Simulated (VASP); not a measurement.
Computed with PBE GGA with D3 dispersion (Becke-Johnson damping), VASP's PBE PAW potentials (set 64) (plane waves; VASP).

Input for VASP

INCAR:
```
SYSTEM=SnS2 monolayer
PREC=Accurate; ENCUT=400; LREAL=.False.
LASPH=.True.
EDIFF=1E-6; NELM=100; ALGO=Normal
LMAXMIX=4
ISMEAR=0; SIGMA=0.05
GGA=PE; IVDW=12
IBRION=2; NSW=30; ISIF=2
EDIFFG=-0.02
LWAVE=.False.; LCHARG=.False.
```

### KPOINTS
```
Automatic mesh
0
Gamma
12 12 1
0 0 0
```

### POSCAR
```
SnS2 monolayer
1.0
  3.8136024288   0.0000000000   0.0000000000
 -1.9068012144   3.3026768907   0.0000000000
  0.0000000000   0.0000000000  18.7754687444
S Sn
2 1
Cart
  1.9068031212   1.1008911960   7.9048613297
 -0.0000019068   2.2017856947  10.8706074147
  0.0000000000   0.0000000000   9.3877343722
```

POTCAR, in this order: S Sn_d (PBE.64 set). Program: vasp_std.

The resulting files:

File OSZICAR:
```
       N       E                     dE             d eps       ncg     rms          rms(c)
DAV:   1     0.172857350078E+03    0.17286E+03   -0.10204E+04   766   0.105E+03
DAV:   2     0.582704231162E+01   -0.16703E+03   -0.16504E+03   857   0.251E+02
DAV:   3    -0.131601577734E+02   -0.18987E+02   -0.18949E+02   776   0.986E+01
DAV:   4    -0.136605312060E+02   -0.50037E+00   -0.50013E+00   945   0.193E+01
DAV:   5    -0.136720713826E+02   -0.11540E-01   -0.11539E-01  1019   0.273E+00    0.728E+00
DAV:   6    -0.131563860323E+02    0.51569E+00   -0.13787E+00   992   0.122E+01    0.547E+00
DAV:   7    -0.131441568345E+02    0.12229E-01   -0.33448E-01   875   0.388E+00    0.116E+00
DAV:   8    -0.131400898389E+02    0.40670E-02   -0.42031E-02   931   0.211E+00    0.559E-01
DAV:   9    -0.131406877247E+02   -0.59789E-03   -0.29267E-03   835   0.429E-01    0.120E-01
DAV:  10    -0.131407360166E+02   -0.48292E-04   -0.32665E-04  1027   0.169E-01    0.735E-02
DAV:  11    -0.131408342853E+02   -0.98269E-04   -0.11943E-04   779   0.722E-02    0.181E-02
DAV:  12    -0.131408393340E+02   -0.50488E-05   -0.36062E-06   938   0.169E-02    0.190E-02
DAV:  13    -0.131408620452E+02   -0.22711E-04   -0.68102E-06   832   0.173E-02    0.747E-03
DAV:  14    -0.131408624923E+02   -0.44708E-06   -0.48490E-07   653   0.466E-03
   1 F= -.13780047E+02 E0= -.13780047E+02  d E =-.137800E+02
       N       E                     dE             d eps       ncg     rms          rms(c)
DAV:   1    -0.131490465813E+02   -0.81845E-02   -0.10688E+00   647   0.459E+00    0.461E-01
DAV:   2    -0.131539970353E+02   -0.49505E-02   -0.57412E-02   873   0.131E+00    0.131E-01
DAV:   3    -0.131538236507E+02    0.17338E-03   -0.86601E-04   821   0.209E-01    0.101E-01
DAV:   4    -0.131537907643E+02    0.32886E-04   -0.32453E-04   905   0.973E-02    0.453E-02
DAV:   5    -0.131538013715E+02   -0.10607E-04   -0.42008E-05   871   0.407E-02    0.234E-02
DAV:   6    -0.131538031312E+02   -0.17597E-05   -0.19868E-06   805   0.120E-02    0.152E-02
DAV:   7    -0.131538033444E+02   -0.21312E-06   -0.59100E-06   809   0.138E-02
   2 F= -.13796021E+02 E0= -.13796021E+02  d E =-.159737E-01
       N       E                     dE             d eps       ncg     rms          rms(c)
DAV:   1    -0.131506510523E+02    0.31521E-02   -0.16221E+00   647   0.566E+00    0.581E-01
DAV:   2    -0.131581943022E+02   -0.75432E-02   -0.87449E-02   858   0.163E+00    0.164E-01
DAV:   3    -0.131579309517E+02    0.26335E-03   -0.13453E-03   821   0.262E-01    0.127E-01
DAV:   4    -0.131578708952E+02    0.60056E-04   -0.52814E-04   928   0.123E-01    0.556E-02
DAV:   5    -0.131578831102E+02   -0.12215E-04   -0.65518E-05   874   0.519E-02    0.294E-02
DAV:   6    -0.131578844698E+02   -0.13596E-05   -0.37982E-06   870   0.142E-02    0.199E-02
DAV:   7    -0.131578823678E+02    0.21020E-05   -0.79610E-06   866   0.162E-02    0.602E-03
DAV:   8    -0.131578825302E+02   -0.16243E-06   -0.97544E-07   519   0.582E-03
   3 F= -.13803793E+02 E0= -.13803793E+02  d E =-.237452E-01
       N       E                     dE             d eps       ncg     rms          rms(c)
DAV:   1    -0.131575700699E+02    0.31230E-03   -0.11382E-02   649   0.475E-01    0.423E-02
DAV:   2    -0.131576241771E+02   -0.54107E-04   -0.61901E-04   882   0.137E-01    0.148E-02
DAV:   3    -0.131576230488E+02    0.11284E-05   -0.94672E-06   860   0.218E-02    0.119E-02
DAV:   4    -0.131576231311E+02   -0.82331E-07   -0.33931E-06   824   0.101E-02
   4 F= -.13803841E+02 E0= -.13803841E+02  d E =-.237938E-01
```

### OUTCAR
```
------------------------ aborting loop because EDIFF is reached ----------------------------------------
 Edisp (eV)   -0.64622
  FORCE on cell =-STRESS in cart. coord.  units (eV):
  Direction    XX          YY          ZZ          XY          YZ          ZX
  --------------------------------------------------------------------------------------
  Total      -2.42892    -2.42892    -0.02648    -0.00000     0.00000     0.00000
  in kB     -16.45627   -16.45627    -0.17939    -0.00000     0.00000     0.00000
  external pressure =      -11.03 kB  Pullay stress =        0.00 kB
  volume of cell :      236.48
      direct lattice vectors                 reciprocal lattice vectors
     3.813602429  0.000000000  0.000000000     0.262219258  0.151392345  0.000000000
    -1.906801214  3.302676891  0.000000000     0.000000000  0.302784690  0.000000000
     0.000000000  0.000000000 18.775468744     0.000000000  0.000000000  0.053260987
 POSITION                                       TOTAL-FORCE (eV/Angst)
 -----------------------------------------------------------------------------------
      1.90680      1.10089      7.95632        -0.000000     -0.000000     -0.000757
     -0.00000      2.20179     10.81914         0.000000      0.000000      0.000757
      3.81360      0.00000      9.38773         0.000000      0.000000      0.000000
 -----------------------------------------------------------------------------------
    total drift:                                0.000000     -0.000000      0.000000
  FREE ENERGIE OF THE ION-ELECTRON SYSTEM (eV)
  ---------------------------------------------------
  free  energy   TOTEN  =       -13.8038412040 eV

  energy  without entropy=      -13.8038412040  energy(sigma->0) =      -13.80384120

 reached required accuracy - stopping structural energy minimisation
```
(Selected blocks of OUTCAR.)

### CONTCAR
```
SnS2 monolayer
   1.00000000000000
     3.8136024287999999    0.0000000000000000    0.0000000000000000
    -1.9068012143999999    3.3026768906999999    0.0000000000000000
     0.0000000000000000    0.0000000000000000   18.7754687444000012
  S               Sn
     2     1
Direct
     0.6666669999999968    0.3333330000000032    0.4237616972736646
     0.3333330000000032    0.6666669999999968    0.5762383027263355
     1.0000000000000000    0.0000000000000000    0.5000000000000000
```

### OUTCAR
```
 val. band max:       -3.7120889742   @ k =   0.2500   0.1667   0.0000

 cond. band min:      -2.0890091641   @ k =   0.5000  -0.0000   0.0000


 Fermi energy:        -3.4362944236

 k-point     1 :       0.0000    0.0000    0.0000
  band No.  band energies     occupation
      1     -24.3466      2.00000
      2     -24.3466      2.00000
      3     -24.3337      2.00000
      4     -24.3061      2.00000
      5     -24.3061      2.00000
      6     -16.5835      2.00000
      7     -14.9159      2.00000
      8      -8.1478      2.00000
      9      -4.2498      2.00000
     10      -4.2498      2.00000
     11      -4.0580      2.00000
     12      -3.8957      2.00000
     13      -3.8957      2.00000
     14      -1.7183      0.00000
     15      -0.1417      0.00000
     16       1.5084      0.00000
     17       1.5084      0.00000

 k-point     2 :       0.0833    0.0000    0.0000
  band No.  band energies     occupation
      1     -24.3501      2.00000
      2     -24.3447      2.00000
      3     -24.3316      2.00000
      4     -24.3072      2.00000
      5     -24.3051      2.00000
      6     -16.5167      2.00000
      7     -14.8733      2.00000
      8      -8.1983      2.00000
      9      -4.7736      2.00000
     10      -4.4794      2.00000
     11      -4.1401      2.00000
     12      -4.0035      2.00000
     13      -3.7955      2.00000
     14      -1.4179      0.00000
     15       0.2176      0.00000
     16       1.4302      0.00000
     17       1.6715      0.00000

 k-point     3 :       0.1667   -0.0000    0.0000
  band No.  band energies     occupation
      1     -24.3603      2.00000
      2     -24.3404      2.00000
      3     -24.3262      2.00000
      4     -24.3092      2.00000
      5     -24.3013      2.00000
      6     -16.3206      2.00000
      7     -14.7571      2.00000
      8      -8.3988      2.00000
      9      -5.6579      2.00000
     10      -4.8785      2.00000
     11      -4.6368      2.00000
...
```

The cell holds a wide vacuum, so values per volume refer to the whole cell. Unless said otherwise, spin-orbit coupling is left out, though it shifts the bands of the heavy elements here.

The cell is a sheet with vacuum, built from a generated structure.
